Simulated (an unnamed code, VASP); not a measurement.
Two plane-wave programs on SnC2

INCAR

```
PREC = Accurate
ENCUT = 600
EDIFF = 1E-6
ISMEAR = 0
SIGMA = 0.1
LREAL = F
LASPH = T
NELM = 60
ALGO = Normal
ISIF = 3
LWAVE = F
LCHARG = F
GGA = PE
IBRION = 2
NSW = 90
EDIFFG = -0.04
```

Contents of KPOINTS:

```
Automatic mesh
0
Gamma
  4 4 4
```

POSCAR

```
SnC2
1.0
    4.5194405383      0.0000000000      0.0000000000
    0.0000000000      4.5194405383      0.0000000000
    0.0000000000      0.0000000000      4.5194405383
Sn C
2 4
Direct
    0.0000000000      0.0000000000      0.0000000000
    0.5000000000      0.5000000000      0.5000000000
    0.2500000000      0.2500000000      0.2500000000
    0.2500000000      0.7500000000      0.7500000000
    0.7500000000      0.7500000000      0.2500000000
    0.7500000000      0.2500000000      0.7500000000
```

Input for the unnamed code:

```yaml
crystal:
  lattice:
    - [4.5194405383, 0.0, 0.0]
    - [0.0, 4.5194405383, 0.0]
    - [0.0, 0.0, 4.5194405383]
  atoms:
    - { symbol: Sn, position: [0.0, 0.0, 0.0] }
    - { symbol: Sn, position: [0.5, 0.5, 0.5] }
    - { symbol: C, position: [0.25, 0.25, 0.25] }
    - { symbol: C, position: [0.25, 0.75, 0.75] }
    - { symbol: C, position: [0.75, 0.75, 0.25] }
    - { symbol: C, position: [0.75, 0.25, 0.75] }
basis:
  ecutwfc: 420
kpoints:
  mp_grid: { grid: [4, 4, 4] }
hamiltonian:
  xc: pbe
scf:
  occupations: { method: gaussian, width: 0.1 }
  lower_state_search: "off"
output:
  forces: true
  stress: true
  eigenvalues: true
relax:
  adjacent_minimum: "off"
  f_tol: 0.04
  max_steps: 70
  cell: { stress_tol: 0.4 }
```

Alike in both runs: task relaxation of cell and atoms; functional PBE; k mesh 4 × 4 × 4; occupations gaussian, width 0.1 eV; no spin polarisation.

|  | VASP | unnamed code |
| --- | --- | --- |
| version | VASP 6.6.1 | unnamed code |
| potentials or method | VASP PAW PBE potentials, release 64 (Sn_d, C) | scalar-relativistic, plane waves, PAW |
| plane-wave cutoff (eV) | 600 | 420 |
| valence electrons in the cell | 44 | 44 |

|  | VASP | unnamed code | unnamed code less VASP |
| --- | --- | --- | --- |
| gap on the k mesh at the Fermi level, each at its own relaxed structure (eV) | none | none | - |
| relaxed volume (Å³/atom) | 18.65 | 18.63 | -0.022 |
| relaxed cell length with the largest relative difference (Å) | 4.819 | 4.817 | -0.0019 |
| energy change over the relaxation (meV/atom) | -228 | -236 | -7.1 |

A gap of «none» marks a metal or a gap that the smearing closes.

Caveats: the volume moved by over 15 % (VASP).

Time and hardware:

|  | unnamed code | VASP |
| --- | --- | --- |
| wall time | 24 s | not given |
| run on | 1 thread | 1 core |
| processor | Intel Xeon Platinum 8259CL (Skylake/Cascade Lake) | Intel Xeon Platinum 8559C (Emerald Rapids) |
| launch command | `dft run input.yaml --threads 1 --pin off --max-ram 2560MiB --backend cpu --events-out ev --progress --plain --runs-dir out` | `mpirun -np 1 vasp_std > vasp.out` |

Each time is that of a single run on a shared host, so it is rough. The unnamed code's time covers its whole relaxation, of 7 steps. The unnamed code was a development build.
